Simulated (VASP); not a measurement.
# K2NaRhF6 (Fm-3m) in VASP: single point with r2SCAN

Aim: the single point of K2NaRhF6 with r2SCAN.

All numbers are computed with VASP 6.6.1; they aren't measurements. Logs are shortened: lines on timing, memory, paths and dates and some standing lists are left out, and cuts for length are marked.

### 1 The cell of the first run

Symmetry: Fm-3m, No. 225, cubic system. Conventional cell: a = 8.389 Å, b = 8.389 Å, c = 8.389 Å, α = 90.00°, β = 90.00°, γ = 90.00°. Na (site symmetry m-3m) has 6 F at 2.23 Å within 3.0 Å. Rh (site symmetry m-3m) has 6 F at 1.96 Å within 2.6 Å. K (site symmetry -43m) has 12 F at 2.97 Å and 4 Na at 3.63 Å and 4 Rh at 3.63 Å within 3.9 Å. Within 2.6 Å of F (site symmetry 4mm) lie 1 Rh at 1.96 Å and 1 Na at 2.23 Å.

### 2 Single point, r2SCAN

Input file POSCAR:

```
K2NaRhF6
1.0
    0.0000000000      4.1946970000      4.1946970000
    4.1946970000      0.0000000000      4.1946970000
    4.1946970000      4.1946970000      0.0000000000
Na Rh K F
1 1 2 6
Direct
    0.5000000000      0.5000000000      0.5000000000
    0.0000000000      0.0000000000      0.0000000000
    0.2500000000      0.2500000000      0.2500000000
    0.7500000000      0.7500000000      0.7500000000
    0.7660000000      0.2340000000      0.2340000000
    0.2340000000      0.7660000000      0.2340000000
    0.2340000000      0.7660000000      0.7660000000
    0.7660000000      0.2340000000      0.7660000000
    0.2340000000      0.2340000000      0.7660000000
    0.7660000000      0.7660000000      0.2340000000
```

Input file INCAR.step1:

```
ALGO     = Normal         # electronic algorithm
EDIFF    = 1E-5           # SCF threshold, eV
ENCUT    = 1250           # plane-wave cutoff, eV
GGA      = PE             # functional
GGA_COMPAT= F            
ISMEAR   = -1             # smearing method
LASPH    = T              # aspherical terms in the spheres
LCHARG   = F              # write CHGCAR
LREAL    = F              # projectors in reciprocal space
LWAVE    = T              # write WAVECAR
NBANDS   = 54             # bands
NELM     = 120            # most SCF steps
PREC     = Accurate       # precision mode
SIGMA    = 0.1            # smearing width, eV
```

Input file INCAR.step2:

```
ALGO     = Normal         # electronic algorithm
EDIFF    = 1E-6           # SCF threshold, eV
ENCUT    = 1250           # plane-wave cutoff, eV
GGA_COMPAT= F            
ISIF     = 2              # what is computed and relaxed
ISMEAR   = -1             # smearing method
ISTART   = 1            
LASPH    = T              # aspherical terms in the spheres
LCHARG   = T              # write CHGCAR
LELF     = T              # ELF
LMIXTAU  = T            
LREAL    = F              # projectors in reciprocal space
LVHAR    = T            
LWAVE    = F              # write WAVECAR
METAGGA  = R2SCAN         # meta-GGA
NBANDS   = 54             # bands
NELM     = 120            # most SCF steps
PREC     = Accurate       # precision mode
SIGMA    = 0.1            # smearing width, eV
```

Input file KPOINTS:

```
k-points
0
Gamma
  5 5 5
```

Potentials or basis: VASP PAW PBE potentials, release 64 (Na_sv, Rh_sv_GW, K_sv, F).

Started as:

```console
> cat potpaw_PBE.64/Na_sv/POTCAR potpaw_PBE.64/Rh_sv_GW/POTCAR potpaw_PBE.64/K_sv/POTCAR potpaw_PBE.64/F/POTCAR > POTCAR
> cp INCAR.step1 INCAR
> mpirun -np 1 vasp_std > vasp.out
> cp INCAR.step2 INCAR
> mpirun -np 1 vasp_std > vasp.out
```

OUTCAR:

```text
EDIFF = 1E-6
   ENCUT = 1250
   ISIF = 2
   ISMEAR = -1
   ISTART = 1
   LASPH = T
   LREAL = F
   METAGGA = R2SCAN
   NELM = 120
   PREC = Accurate

 ion  position               nearest neighbor table
   1  0.500  0.500  0.500-
   2  0.000  0.000  0.000-   5 1.96   6 1.96   7 1.96   8 1.96   9 1.96  10 1.96
   3  0.250  0.250  0.250-
   4  0.750  0.750  0.750-
   5  0.766  0.234  0.234-   2 1.96
   6  0.234  0.766  0.234-   2 1.96
   7  0.234  0.766  0.766-   2 1.96
   8  0.766  0.234  0.766-   2 1.96
   9  0.234  0.234  0.766-   2 1.96
  10  0.766  0.766  0.234-   2 1.96

  LATTYP: Found a face centered cubic cell.
 ALAT       =     8.3893940000

  Lattice vectors:

 A1 = (   0.0000000000,   4.1946970000,   4.1946970000)
 A2 = (   4.1946970000,   0.0000000000,   4.1946970000)
 A3 = (   4.1946970000,   4.1946970000,   0.0000000000)

Analysis of symmetry for initial positions (statically):
=====================================================================
 Subroutine PRICEL returns:
 Original cell was already a primitive cell.

 Routine SETGRP: Setting up the symmetry group for a
 face centered cubic supercell.

 Subroutine GETGRP returns: Found 48 space group operations
 (whereof 48 operations were pure point group operations)
 out of a pool of 48 trial point group operations.

The static configuration has the point symmetry O_h .

Analysis of symmetry for dynamics (positions and initial velocities):
=====================================================================
 Subroutine PRICEL returns:
 Original cell was already a primitive cell.

 Routine SETGRP: Setting up the symmetry group for a
 face centered cubic supercell.

 Subroutine GETGRP returns: Found 48 space group operations
 (whereof 48 operations were pure point group operations)
 out of a pool of 48 trial point group operations.

The dynamic configuration has the point symmetry O_h .

 Subroutine INISYM returns: Found 48 space group operations
 (whereof 48 operations are pure point group operations),
 and found     1 'primitive' translations

----------------------------------------------------------------------------------------

[... 96 lines left out ...]
   NSW    =      0    number of steps for IOM
   IBRION =     -1    ionic relax: 0-MD 1-quasi-New 2-CG
   NFREE  =      0    steps in history (QN), initial steepest desc. (CG)
   ISIF   =      2    stress and relaxation
   ISYM   =      2    0-nonsym 1-usesym 2-fastsym
   POTIM  = 0.5000    time-step for ionic-motion
   TEBEG  =    0.0;   TEEND  =   0.0 temperature during run
   PSTRESS=    0.0 pullay stress
   NELECT =      86.0000    total number of electrons
   NUPDOWN=      -1.0000    fix difference up-down
   EMIN   =  10.00;   EMAX   =-10.00  energy-range for DOS
   EFERMI =   0.00;   METHOD = LEGACY
   ISMEAR =    -1;   SIGMA  =   0.10  broadening in eV -4-tet -1-fermi 0-gaus
   EFERMI_NEDOS =   21; number of points for ismear=-14 and -15
   IALGO  =     38    algorithm
   IMIX   =      4    mixing-type and parameters
     AMIX     =   0.40;   BMIX     =  1.00
     AMIX_MAG =   1.60;   BMIX_MAG =  1.00
  volume/ion in A,a.u.               =      14.76        99.62
  Fermi-wavevector in a.u.,A,eV,Ry     =   1.367300  2.583822 25.436207  1.869508
  Thomas-Fermi vector in A             =   2.493364
   LORBIT       =      0    0 simple, 1 ext, 2 COOP (PROOUT), +10 PAW based schemes
   METAGGA = R2SCAN    functional components
   LHFCALC =     F    Hartree Fock is set to
   AEXX    =    0.0000 exact exchange contribution
   IVDW    =     0    specifies the selected vdW correction
   LEPSILON=     F    determine dielectric tensor
   LRPA    =     F    only Hartree local field effects (RPA)
 non-spin polarized calculation
  energy-cutoff  :     1250.00
  volume of cell :      147.62
 maximum number of plane-waves:     14841
 NGX is ok and might be reduce to    70
   NGX = 35   NGY = 35   NGZ = 35

 number of electron      86.0000002 magnetization

 Free energy of the ion-electron system (eV)
  ---------------------------------------------------
  ext. energy  EPLUGINS =         0.00000000
  ---------------------------------------------------
  free energy    TOTEN  =       -83.97171855 eV

  energy without entropy =      -83.97171463  energy(sigma->0) =      -83.97171659

 E-fermi :   1.8724     XC(G=0):  -9.7727

 val. band max:        0.4088926464   @ k =  -0.4000   0.4000   0.0000
 cond. band min:       3.1850058329   @ k =   0.4000   0.4000   0.0000
 fundamental gap:      2.7761131865
 Fermi energy:         1.8724283701

 k-point     1 :       0.0000    0.0000    0.0000
  band No.  band energies     occupation
      1     -80.0925      2.00000
      2     -51.4000      2.00000
      3     -47.1853      2.00000
      4     -47.1853      2.00000
      5     -47.1852      2.00000
      6     -29.4130      2.00000
[... 559 lines left out ...]
     53      10.4488      0.00000
     54      10.6360      0.00000

------------------------ aborting loop because EDIFF is reached ----------------------------------------

  FORCE on cell =-STRESS in cart. coord.  units (eV):
  Direction    XX          YY          ZZ          XY          YZ          ZX
  --------------------------------------------------------------------------------------
  -------------------------------------------------------------------------------------
  Total        0.2700716      0.2700716      0.2700716      0.0000000     -0.0000000      0.0000000
  in kB        2.9312826      2.9312826      2.9312826      0.0000000     -0.0000000      0.0000000
  external PRESSURE =       2.9312826 kB  Pullay stress =       0.0000000 kB

 VOLUME and BASIS-vectors are now :
 -----------------------------------------------------------------------------
  energy-cutoff  :     1250.00
  volume of cell :      147.62
      direct lattice vectors                 reciprocal lattice vectors
     0.000000000  4.194697000  4.194697000    -0.119198121  0.119198121  0.119198121
     4.194697000  0.000000000  4.194697000     0.119198121 -0.119198121  0.119198121
     4.194697000  4.194697000  0.000000000     0.119198121  0.119198121 -0.119198121

 POSITION                                       TOTAL-FORCE (eV/Angst)
 -----------------------------------------------------------------------------------
      4.19470      4.19470      4.19470         0.000000     -0.000000      0.000000
      0.00000      0.00000      0.00000         0.000000     -0.000000      0.000000
      2.09735      2.09735      2.09735         0.000000     -0.000000      0.000000
      6.29205      6.29205      6.29205         0.000000     -0.000000      0.000000
      1.96312      4.19470      4.19470         0.444534     -0.000000      0.000000
      4.19470      1.96312      4.19470         0.000000      0.444534      0.000000
      6.42628      4.19470      4.19470        -0.444534     -0.000000      0.000000
      4.19470      6.42628      4.19470         0.000000     -0.444534      0.000000
      4.19470      4.19470      1.96312         0.000000     -0.000000      0.444534
      4.19470      4.19470      6.42628         0.000000     -0.000000     -0.444534
 -----------------------------------------------------------------------------------
    total drift:                               -0.000000     -0.000000     -0.000000

  FREE ENERGIE OF THE ION-ELECTRON SYSTEM (eV)
  ---------------------------------------------------
  free  energy   TOTEN  =       -83.9717185524 eV

  energy  without entropy=      -83.9717146321  energy(sigma->0) =      -83.97171659
```

OSZICAR.step1:

```text
N       E                     dE             d eps       ncg     rms          rms(c)
DAV:   1     0.163419871847E+04    0.16342E+04   -0.72716E+04  1080   0.314E+03
DAV:   2     0.148433031644E+03   -0.14858E+04   -0.14136E+04  1160   0.755E+02
DAV:   3    -0.400932516035E+02   -0.18853E+03   -0.18585E+03  1576   0.268E+02
DAV:   4    -0.535882018995E+02   -0.13495E+02   -0.13418E+02  1592   0.675E+01
DAV:   5    -0.542827618732E+02   -0.69456E+00   -0.69226E+00  1880   0.152E+01    0.409E+01
DAV:   6    -0.449716647633E+02    0.93111E+01   -0.48060E+01  1440   0.457E+01    0.340E+01
DAV:   7    -0.446182633166E+02    0.35340E+00   -0.34095E+00  1528   0.184E+01    0.262E+01
DAV:   8    -0.445725553262E+02    0.45708E-01   -0.62101E-01  1422   0.564E+00    0.392E+00
DAV:   9    -0.445583452248E+02    0.14210E-01   -0.74788E-02  1504   0.167E+00    0.447E-01
DAV:  10    -0.445577215255E+02    0.62370E-03   -0.13258E-02  1678   0.648E-01    0.213E-01
DAV:  11    -0.445580134859E+02   -0.29196E-03   -0.20477E-03  1592   0.295E-01    0.104E-01
DAV:  12    -0.445581114150E+02   -0.97929E-04   -0.16910E-04  1426   0.858E-02    0.497E-02
DAV:  13    -0.445581247598E+02   -0.13345E-04   -0.76836E-05  1248   0.613E-02    0.100E-02
DAV:  14    -0.445581264423E+02   -0.16826E-05   -0.64066E-06   928   0.239E-02
   1 F= -.44558126E+02 E0= -.44558096E+02  d E =-.603025E-04
```

It took 20 min on 1 thread of Intel Xeon Platinum 8488C (Sapphire Rapids), shared host; peak memory 0.99 GiB.

Results:

| Item | Value |
| --- | --- |
| Free energy | -83.9717 eV |
| Pressure | 0.3 GPa |
| Largest force | 0.445 eV/Å |
| Band gap on the k mesh | 2.78 eV |

Forces in eV/Å, atoms in the order of the input:
```
Na   0.000  0.000  0.000
Rh   0.000  0.000  0.000
K    0.000  0.000  0.000
K    0.000  0.000  0.000
F    0.445  0.000  0.000
F    0.000  0.445  0.000
F   -0.445  0.000  0.000
F    0.000 -0.445  0.000
F    0.000  0.000  0.445
F    0.000  0.000 -0.445
```

Levels at points of the mesh, in eV from the valence-band top:
```csv
k point,band 40,band 41,band 42,band 43,band 44,band 45,band 46,band 47
"(0.00, 0.00, 0.00)",-3.07,-0.18,-0.18,-0.18,3.16,3.16,4.89,7.81
```

Caveat: the PAW data sets were made with another functional, which shifts forces and pressure a little; an odd mesh through Γ misses points on the zone boundary, where band edges can lie.
